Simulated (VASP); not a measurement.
A cell of BP (zinc blende) near equilibrium:

```xyz
2
Lattice="0.0000 2.2605 2.2605 2.2605 0.0000 2.2605 2.2605 2.2605 0.0000" Properties=species:S:1:pos:R:3 pbc="T T T"
B      0.0000     0.0000     0.0000
P      1.1303     1.1303     1.1303
```

Computed with PBEsol GGA, VASP's PBE PAW potentials (set 64) (plane waves; VASP).

```csv
run,ΔE (meV/atom),σxx,σyy,σzz,"largest shear component, with its sign (GPa)",gap (eV)
as it is,0.0,0.00,0.00,0.00,0.00,1.12
after one change,1.2,-0.77,-3.42,-0.77,0.00,1.05
```
Stress is in GPa, positive when the cell is compressed; gaps are those on the k-mesh, and 0.00 means metallic.

Problem. Which change was made?
A. biaxial strain of -2.0 % in the xy plane
B. isotropic strain of -1.0 %
C. isotropic strain of +3.0 %
D. uniaxial strain of +1.0 % along y

Solution. D, uniaxial strain of +1.0 % along y

The compound is BP in the zinc blende structure.
